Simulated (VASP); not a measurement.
Level: PBE GGA, VASP's PBE PAW potentials (set 64) (plane waves; VASP 6.6.1). The self-consistency cycle of this run diverges, so none of its energies is a PBE result.

VASP input:

KPOINTS:
```
Automatic
0
Gamma
 9 9 5
```

INCAR:
```
ALGO = Normal
AMIX = 1.0
BMIX = 3.0
EDIFF = 1E-6
ENCUT = 400
GGA = PE
IMIX = 1
ISIF = 2
ISMEAR = 1
LASPH = .TRUE.
LCHARG = .FALSE.
LMAXMIX = 4
LREAL = .FALSE.
LWAVE = .FALSE.
NELM = 100
PREC = Accurate
SIGMA = 0.1
SYSTEM = TiSe2
```

### POSCAR
```
TiSe2
3.61080
  0.5000000000  -0.8660255345   0.0000000000
  0.5000000000   0.8660255345   0.0000000000
  0.0000000000   0.0000000000   1.6977401130
Ti Se
1 2
Cartesian
  0.0000000000   0.0000000000   0.0000000000
  0.5000000000   0.2886757555   0.4329237288
  0.5000000000  -0.2886757555   1.2648163842
```

POTCAR, in this order: Ti_sv Se (PBE.64 set). Program: vasp_std.

The resulting files:

File OSZICAR:
```
       N       E                     dE             d eps       ncg     rms          rms(c)
DAV:   1     0.173476688549E+03    0.17348E+03   -0.10022E+04  1600   0.120E+03
DAV:   2    -0.614102517148E+01   -0.17962E+03   -0.17809E+03  1896   0.326E+02
DAV:   3    -0.211541774904E+02   -0.15013E+02   -0.14554E+02  2408   0.914E+01
DAV:   4    -0.215633613381E+02   -0.40918E+00   -0.40903E+00  2128   0.150E+01
DAV:   5    -0.215804927702E+02   -0.17131E-01   -0.17131E-01  2424   0.242E+00    0.121E+01
DAV:   6    -0.204402472432E+02    0.11402E+01   -0.58581E+01  2016   0.582E+01    0.156E+01
DAV:   7    -0.280330612337E+02   -0.75928E+01   -0.21592E+02  2136   0.130E+02    0.147E+01
DAV:   8    -0.208795571937E+02    0.71535E+01   -0.88007E+01  1832   0.101E+02    0.146E+01
DAV:   9    -0.278755757095E+02   -0.69960E+01   -0.20355E+02  2048   0.132E+02    0.151E+01
DAV:  10    -0.206979808909E+02    0.71776E+01   -0.85960E+01  1864   0.999E+01    0.148E+01
DAV:  11    -0.277224656768E+02   -0.70245E+01   -0.20124E+02  2072   0.131E+02    0.148E+01
DAV:  12    -0.207878618042E+02    0.69346E+01   -0.86528E+01  1864   0.992E+01    0.151E+01
DAV:  13    -0.280985152359E+02   -0.73107E+01   -0.21072E+02  2072   0.134E+02    0.150E+01
DAV:  14    -0.206908142218E+02    0.74077E+01   -0.86550E+01  1856   0.101E+02    0.147E+01
DAV:  15    -0.275687463888E+02   -0.68779E+01   -0.19725E+02  2064   0.130E+02    0.148E+01
DAV:  16    -0.207819134589E+02    0.67868E+01   -0.86079E+01  1856   0.985E+01    0.152E+01
DAV:  17    -0.281415789135E+02   -0.73597E+01   -0.21222E+02  2064   0.134E+02    0.151E+01
DAV:  18    -0.206717738321E+02    0.74698E+01   -0.86529E+01  1856   0.101E+02    0.146E+01
DAV:  19    -0.274842166544E+02   -0.68124E+01   -0.19526E+02  2072   0.129E+02    0.147E+01
DAV:  20    -0.208059492372E+02    0.66783E+01   -0.86116E+01  1872   0.981E+01    0.153E+01
DAV:  21    -0.282603014659E+02   -0.74544E+01   -0.21541E+02  2072   0.135E+02    0.151E+01
DAV:  22    -0.206501699823E+02    0.76101E+01   -0.86647E+01  1848   0.101E+02    0.145E+01
DAV:  23    -0.273468769613E+02   -0.66967E+01   -0.19187E+02  2080   0.128E+02    0.146E+01
DAV:  24    -0.208436520767E+02    0.65032E+01   -0.86089E+01  1864   0.975E+01    0.154E+01
DAV:  25    -0.284452672709E+02   -0.76016E+01   -0.22029E+02  2080   0.136E+02    0.152E+01
DAV:  26    -0.206239767179E+02    0.78213E+01   -0.86845E+01  1864   0.102E+02    0.143E+01
DAV:  27    -0.271594806160E+02   -0.65355E+01   -0.18723E+02  2072   0.126E+02    0.145E+01
DAV:  28    -0.208664130222E+02    0.62931E+01   -0.85868E+01  1840   0.967E+01    0.156E+01
DAV:  29    -0.286245783710E+02   -0.77582E+01   -0.22521E+02  2088   0.138E+02    0.153E+01
DAV:  30    -0.205956217402E+02    0.80290E+01   -0.87098E+01  1856   0.103E+02    0.141E+01
DAV:  31    -0.269999381099E+02   -0.64043E+01   -0.18334E+02  2072   0.125E+02    0.144E+01
DAV:  32    -0.208996856415E+02    0.61003E+01   -0.85714E+01  1832   0.960E+01    0.157E+01
DAV:  33    -0.288145534190E+02   -0.79149E+01   -0.23021E+02  2088   0.139E+02    0.154E+01
DAV:  34    -0.205671358548E+02    0.82474E+01   -0.87258E+01  1856   0.104E+02    0.140E+01
DAV:  35    -0.268053261691E+02   -0.62382E+01   -0.17842E+02  2072   0.124E+02    0.143E+01
DAV:  36    -0.209454063938E+02    0.58599E+01   -0.85583E+01  1832   0.951E+01    0.159E+01
DAV:  37    -0.290724952034E+02   -0.81271E+01   -0.23689E+02  2104   0.141E+02    0.155E+01
DAV:  38    -0.205439019776E+02    0.85286E+01   -0.87713E+01  1864   0.105E+02    0.138E+01
DAV:  39    -0.266043958379E+02   -0.60605E+01   -0.17356E+02  2064   0.122E+02    0.142E+01
DAV:  40    -0.209611917585E+02    0.56432E+01   -0.85077E+01  1832   0.942E+01    0.161E+01
DAV:  41    -0.292087006903E+02   -0.82475E+01   -0.24064E+02  2104   0.142E+02    0.156E+01
DAV:  42    -0.205100494129E+02    0.86987E+01   -0.87742E+01  1856   0.105E+02    0.136E+01
DAV:  43    -0.264325838854E+02   -0.59225E+01   -0.16944E+02  2064   0.121E+02    0.141E+01
DAV:  44    -0.209980273484E+02    0.54346E+01   -0.84869E+01  1824   0.935E+01    0.162E+01
DAV:  45    -0.293950183049E+02   -0.83970E+01   -0.24579E+02  2096   0.143E+02    0.157E+01
DAV:  46    -0.204840917828E+02    0.89109E+01   -0.87960E+01  1872   0.106E+02    0.134E+01
DAV:  47    -0.262411667867E+02   -0.57571E+01   -0.16490E+02  2064   0.119E+02    0.140E+01
DAV:  48    -0.210355262409E+02    0.52056E+01   -0.84707E+01  1832   0.926E+01    0.164E+01
DAV:  49    -0.296239133752E+02   -0.85884E+01   -0.25171E+02  2104   0.145E+02    0.158E+01
DAV:  50    -0.204609059646E+02    0.91630E+01   -0.88275E+01  1880   0.107E+02    0.133E+01
DAV:  51    -0.260835639872E+02   -0.56227E+01   -0.16097E+02  2072   0.118E+02    0.139E+01
DAV:  52    -0.210736081575E+02    0.50100E+01   -0.84623E+01  1824   0.919E+01    0.166E+01
DAV:  53    -0.298488353032E+02   -0.87752E+01   -0.25757E+02  2120   0.146E+02    0.159E+01
DAV:  54    -0.204431134906E+02    0.94057E+01   -0.88604E+01  1880   0.108E+02    0.131E+01
DAV:  55    -0.260388628826E+02   -0.55957E+01   -0.15774E+02  2072   0.116E+02    0.137E+01
DAV:  56    -0.845758896635E+02   -0.58537E+02   -0.72480E+02  1856   0.919E+01    0.173E+01
DAV:  57    -0.267963537732E+05   -0.26712E+05   -0.26801E+05  2112   0.152E+02    0.116E+02
```

**stdout**
```
...
 WARNING: Sub-Space-Matrix is not hermitian in DAV            5
 -0.669535832448997
 WARNING: Sub-Space-Matrix is not hermitian in DAV            6
  -42.2829624636449
 WARNING: Sub-Space-Matrix is not hermitian in DAV            7
  -9.10047844244967
 WARNING: Sub-Space-Matrix is not hermitian in DAV            8
  -11.9704345995611
 WARNING: Sub-Space-Matrix is not hermitian in DAV            9
   33.5559400257675
 WARNING: Sub-Space-Matrix is not hermitian in DAV           10
  -32.5505334245873
 WARNING: Sub-Space-Matrix is not hermitian in DAV           11
  -36.0763190042113
 WARNING: Sub-Space-Matrix is not hermitian in DAV           12
  -29.8623154657803
 WARNING: Sub-Space-Matrix is not hermitian in DAV           13
   1.21406150411808
 WARNING: Sub-Space-Matrix is not hermitian in DAV           14
  -38.7094769273323
 WARNING: Sub-Space-Matrix is not hermitian in DAV           15
 -0.437534403492748
 WARNING: Sub-Space-Matrix is not hermitian in DAV           16
  -23.0985797115609

 -----------------------------------------------------------------------------
|                                                                             |
|     EEEEEEE  RRRRRR   RRRRRR   OOOOOOO  RRRRRR      ###     ###     ###     |
|     E        R     R  R     R  O     O  R     R     ###     ###     ###     |
|     E        R     R  R     R  O     O  R     R     ###     ###     ###     |
|     EEEEE    RRRRRR   RRRRRR   O     O  RRRRRR       #       #       #      |
|     E        R   R    R   R    O     O  R   R                               |
|     E        R    R   R    R   O     O  R    R      ###     ###     ###     |
|     EEEEEEE  R     R  R     R  OOOOOOO  R     R     ###     ###     ###     |
|                                                                             |
|     EDDAV: Call to ZHEGV failed. Returncode = 14 2 16                       |
|                                                                             |
|       ---->  I REFUSE TO CONTINUE WITH THIS SICK JOB ... BYE!!! <----       |
|                                                                             |
 -----------------------------------------------------------------------------
```

VASP stops with an error: EDDAV: Call to ZHEGV failed. Returncode = 14 2 16 ----> I REFUSE TO CONTINUE WITH THIS SICK JOB ... BYE!!! <----

The compound is TiSe2 in the 1T layered structure. The cell was not relaxed at this level. The run is one of a series of settings (AMIX = 1.0, BMIX = 3.0, IMIX = 1 against the base run), some of them coarse on purpose.
